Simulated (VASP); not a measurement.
# NbRu (Pm-3m) in VASP: a series of runs, part 2 of 2

VASP 6.6.1. Earlier steps stand in the parts before.

## Step 4: Electric field gradients, PBEsol (volume scaled by 0.85, PAW files)

Input file INCAR:

```
  PREC = Accurate
  ENCUT = 520
  EDIFF = 1E-8
  ISMEAR = -1
  SIGMA = 0.05
  LREAL = False
  LASPH = True
  NELM = 60
  ALGO = Normal
  ISIF = 2
  LWAVE = False
  LCHARG = False
  GGA = PS
  LEFG = True
  NBANDS = 20
```

Input file KPOINTS:

```
regular mesh
0
Gamma
  11 11 11
```

Input file POSCAR:

```
NbRu
1.0
    3.0184588706      0.0000000000      0.0000000000
    0.0000000000      3.0184588706      0.0000000000
    0.0000000000      0.0000000000      3.0184588706
Nb Ru
1 1
Direct
    0.0000000000      0.0000000000      0.0000000000
    0.5000000000      0.5000000000      0.5000000000
```

Potentials or basis: VASP PAW PBE potentials, release 64 (Nb_sv, Ru_pv).

On the command line:

```sh
cat potpaw_PBE.64/Nb_sv/POTCAR potpaw_PBE.64/Ru_pv/POTCAR > POTCAR
mpirun -np 1 vasp_std > vasp.out
```

OUTCAR:

```text
PREC = Accurate
   ENCUT = 520
   EDIFF = 1E-8
   ISMEAR = -1
   LREAL = False
   LASPH = True
   NELM = 60
   ISIF = 2
   GGA = PS

 ion  position               nearest neighbor table
   1  0.000  0.000  0.000-   2 2.61   2 2.61   2 2.61   2 2.61   2 2.61   2 2.61   2 2.61   2 2.61

   2  0.500  0.500  0.500-   1 2.61   1 2.61   1 2.61   1 2.61   1 2.61   1 2.61   1 2.61   1 2.61

  LATTYP: Found a simple cubic cell.
 ALAT       =     3.0184588706

  Lattice vectors:

 A1 = (   3.0184588706,   0.0000000000,   0.0000000000)
 A2 = (   0.0000000000,   3.0184588706,   0.0000000000)
 A3 = (   0.0000000000,   0.0000000000,   3.0184588706)

Analysis of symmetry for initial positions (statically):
=====================================================================
 Subroutine PRICEL returns:
 Original cell was already a primitive cell.

 Routine SETGRP: Setting up the symmetry group for a
 simple cubic supercell.

 Subroutine GETGRP returns: Found 48 space group operations
 (whereof 48 operations were pure point group operations)
 out of a pool of 48 trial point group operations.

The static configuration has the point symmetry O_h .

Analysis of symmetry for dynamics (positions and initial velocities):
=====================================================================
 Subroutine PRICEL returns:
 Original cell was already a primitive cell.

 Routine SETGRP: Setting up the symmetry group for a
 simple cubic supercell.

 Subroutine GETGRP returns: Found 48 space group operations
 (whereof 48 operations were pure point group operations)
 out of a pool of 48 trial point group operations.

The dynamic configuration has the point symmetry O_h .

 Subroutine INISYM returns: Found 48 space group operations
 (whereof 48 operations are pure point group operations),
 and found     1 'primitive' translations

----------------------------------------------------------------------------------------

                                     Primitive cell

  volume of cell :      27.5015

  direct lattice vectors                    reciprocal lattice vectors
     3.018458871  0.000000000  0.000000000     0.331294890  0.000000000  0.000000000
     0.000000000  3.018458871  0.000000000     0.000000000  0.331294890  0.000000000
     0.000000000  0.000000000  3.018458871     0.000000000  0.000000000  0.331294890

  length of vectors
     3.018458871  3.018458871  3.018458871     0.331294890  0.331294890  0.331294890

  position of ions in fractional coordinates (direct lattice)
     0.000000000  0.000000000  0.000000000
     0.500000000  0.500000000  0.500000000

  ion indices of the primitive-cell ions
   primitive index   ion index
                 1           1
                 2           2

----------------------------------------------------------------------------------------

 KPOINTS: regular mesh

Automatic generation of k-mesh.
 Grid dimensions read from file:
[... 65 lines left out ...]
   EDIFF  = 0.1E-07   stopping-criterion for ELM
   LREAL  =      F    real-space projection
   EDIFFG = 0.1E-06   stopping-criterion for IOM
   NSW    =      0    number of steps for IOM
   IBRION =     -1    ionic relax: 0-MD 1-quasi-New 2-CG
   NFREE  =      0    steps in history (QN), initial steepest desc. (CG)
   ISIF   =      2    stress and relaxation
   ISYM   =      2    0-nonsym 1-usesym 2-fastsym
   POTIM  = 0.5000    time-step for ionic-motion
   TEBEG  =    0.0;   TEEND  =   0.0 temperature during run
   PSTRESS=    0.0 pullay stress
   NELECT =      27.0000    total number of electrons
   NUPDOWN=      -1.0000    fix difference up-down
   EMIN   =  10.00;   EMAX   =-10.00  energy-range for DOS
   EFERMI =   0.00;   METHOD = LEGACY
   ISMEAR =    -1;   SIGMA  =   0.05  broadening in eV -4-tet -1-fermi 0-gaus
   EFERMI_NEDOS =   21; number of points for ismear=-14 and -15
   IALGO  =     38    algorithm
   IMIX   =      4    mixing-type and parameters
     AMIX     =   0.40;   BMIX     =  1.00
     AMIX_MAG =   1.60;   BMIX_MAG =  1.00
  volume/ion in A,a.u.               =      13.75        92.79
  Fermi-wavevector in a.u.,A,eV,Ry     =   1.627087  3.074749 36.020236  2.647413
  Thomas-Fermi vector in A             =   2.719940
   LORBIT       =      0    0 simple, 1 ext, 2 COOP (PROOUT), +10 PAW based schemes
   GGA     = PS    functional components
   LHFCALC =     F    Hartree Fock is set to
   AEXX    =    0.0000 exact exchange contribution
   IVDW    =     0    specifies the selected vdW correction
   LEPSILON=     F    determine dielectric tensor
   LRPA    =     F    only Hartree local field effects (RPA)
 non-spin polarized calculation
  energy-cutoff  :      520.00
  volume of cell :       27.50
 maximum number of plane-waves:       752
 NGX is ok and might be reduce to    24
   NGX = 11   NGY = 11   NGZ = 11

 number of electron      26.9999999 magnetization

 Free energy of the ion-electron system (eV)
  ---------------------------------------------------
  ext. energy  EPLUGINS =         0.00000000
  ---------------------------------------------------
  free energy    TOTEN  =       -21.06884953 eV

  energy without entropy =      -21.04798570  energy(sigma->0) =      -21.05841762

 E-fermi :  14.9517     XC(G=0): -14.1546

 val. band max:       14.9487595459   @ k =   0.3636   0.1818   0.0000
 cond. band min:      14.9658289257   @ k =   0.4545   0.4545   0.0000
 fundamental gap:      0.0170693798
 Fermi energy:        14.9516698322

 k-point     1 :       0.0000    0.0000    0.0000
  band No.  band energies     occupation
      1     -40.3837      2.00000
      2     -28.3961      2.00000
      3     -28.3961      2.00000
      4     -28.3961      2.00000
      5     -16.2204      2.00000
      6     -16.2204      2.00000
[... 541 lines left out ...]
     19      22.2715      0.00000
     20      25.0621      0.00000

 [... further k-points ...]
[... 5 lines left out ...]
  --------------------------------------------------------------------------------------
  -------------------------------------------------------------------------------------
  Total        6.5584512      6.5584512      6.5584512      0.0000000      0.0000000     -0.0000000
  in kB      382.0815687    382.0815687    382.0815687      0.0000000      0.0000000     -0.0000000
  external PRESSURE =     382.0815687 kB  Pullay stress =       0.0000000 kB

 VOLUME and BASIS-vectors are now :
 -----------------------------------------------------------------------------
  energy-cutoff  :      520.00
  volume of cell :       27.50
      direct lattice vectors                 reciprocal lattice vectors
     3.018458871  0.000000000  0.000000000     0.331294890  0.000000000  0.000000000
     0.000000000  3.018458871  0.000000000     0.000000000  0.331294890  0.000000000
     0.000000000  0.000000000  3.018458871     0.000000000  0.000000000  0.331294890

 POSITION                                       TOTAL-FORCE (eV/Angst)
 -----------------------------------------------------------------------------------
      0.00000      0.00000      0.00000         0.000000      0.000000      0.000000
      1.50923      1.50923      1.50923         0.000000      0.000000      0.000000
 -----------------------------------------------------------------------------------
    total drift:                                0.000000      0.000000     -0.000000

  FREE ENERGIE OF THE ION-ELECTRON SYSTEM (eV)
  ---------------------------------------------------
  free  energy   TOTEN  =       -21.0688495344 eV

  energy  without entropy=      -21.0479857038  energy(sigma->0) =      -21.05841762

 Electric field gradients (V/A^2)
---------------------------------------------------------------------
 ion       V_xx      V_yy      V_zz      V_xy      V_xz      V_yz
---------------------------------------------------------------------
   1       0.000    -0.000     0.000    -0.000     0.000    -0.000
   2       0.000     0.000    -0.000     0.000     0.000    -0.000
---------------------------------------------------------------------

 Electric field gradients after diagonalization (V/A^2)
 (convention: |V_zz| > |V_xx| > |V_yy|)
----------------------------------------------------------------------
 ion       V_xx      V_yy      V_zz     asymmetry (V_yy - V_xx)/ V_zz
----------------------------------------------------------------------
   1       0.000    -0.000     0.000      -0.913
   2       0.000     0.000    -0.000       0.176
----------------------------------------------------------------------

           NMR quadrupolar parameters

 Cq : quadrupolar parameter    Cq=e*Q*V_zz/h
 eta: asymmetry parameters     (V_yy - V_xx)/ V_zz
 Q  : nuclear electric quadrupole moment in mb (millibarn)
----------------------------------------------------------------------
 ion       Cq(MHz)       eta       Q (mb)
----------------------------------------------------------------------
   1       0.000      -0.913       1.000
   2      -0.000       0.176       1.000
----------------------------------------------------------------------
```

OSZICAR:

```text
N       E                     dE             d eps       ncg     rms          rms(c)
DAV:   1     0.303987215722E+03    0.30399E+03   -0.15760E+04  2240   0.145E+03
DAV:   2    -0.107166588675E+02   -0.31470E+03   -0.30744E+03  2404   0.518E+02
DAV:   3    -0.216690057333E+02   -0.10952E+02   -0.10474E+02  3384   0.905E+01
DAV:   4    -0.221293384206E+02   -0.46033E+00   -0.45636E+00  3084   0.144E+01
DAV:   5    -0.221426736809E+02   -0.13335E-01   -0.13326E-01  3368   0.233E+00    0.176E+01
DAV:   6    -0.212523779897E+02    0.89030E+00   -0.24482E+00  2636   0.141E+01    0.570E+00
DAV:   7    -0.212725717213E+02   -0.20194E-01   -0.22881E+00  3504   0.103E+01    0.530E+00
DAV:   8    -0.210660632662E+02    0.20651E+00   -0.90391E-01  2672   0.617E+00    0.124E+00
DAV:   9    -0.210709311116E+02   -0.48678E-02   -0.64814E-02  3072   0.214E+00    0.407E-01
DAV:  10    -0.210688578237E+02    0.20733E-02   -0.88269E-03  3288   0.756E-01    0.408E-02
DAV:  11    -0.210688579554E+02   -0.13167E-06   -0.28392E-04  3064   0.143E-01    0.371E-02
DAV:  12    -0.210688502347E+02    0.77207E-05   -0.21730E-05  3348   0.457E-02    0.978E-03
DAV:  13    -0.210688498540E+02    0.38072E-06   -0.27583E-06  3620   0.173E-02    0.239E-03
DAV:  14    -0.210688495720E+02    0.28193E-06   -0.27651E-07  3128   0.356E-03    0.457E-04
DAV:  15    -0.210688495350E+02    0.37006E-07   -0.22009E-08  2400   0.112E-03    0.178E-04
DAV:  16    -0.210688495344E+02    0.60982E-09   -0.22093E-09  1700   0.533E-04
   1 F= -.21068850E+02 E0= -.21058418E+02  d E =-.208638E-01
```

Wall time 10 s (1 thread of Intel Xeon 6975P-C (Granite Rapids), shared host); peak memory 0.16 GiB.

Results:

```
Free energy            : -21.0688 eV
Pressure               : 38.2 GPa
Band gap on the k mesh : none (metal or under the smearing width)
```

Electric field gradients, principal values (V/Å²):
| atom | Vxx | Vyy | Vzz |
| --- | --- | --- | --- |
| 1 Nb | 0.000 | 0.000 | 0.000 |
| 2 Ru | 0.000 | 0.000 | 0.000 |

Caveat: so large a pressure means that the cell lies far from this level's equilibrium, or that cutoff or potentials fall short; the potentials were made for another functional, which shifts forces and pressure.

## Step 5: Summary

```tsv
cell	gap on the mesh (eV)	pressure (GPa)
volume scaled by 0.55, PAW files	none	441.1
volume scaled by 0.8, PAW files	none	65.8
volume scaled by 0.85, PAW files	none	38.2
```

Alike in all rows: task electric field gradients; level PBEsol; potentials or basis VASP PAW PBE potentials, release 64 (Nb_sv, Ru_pv); no spin polarisation; k mesh 11 × 11 × 11; cutoff (eV) 520; smearing fermi-dirac 0.05 eV.

Caveats: so large a pressure means that the cell lies far from this level's equilibrium, or that cutoff or potentials fall short; the potentials were made for another functional, which shifts forces and pressure; the cell as given lies far from equilibrium (some runs).

Absolute energies hang on the potentials; compare differences alone.
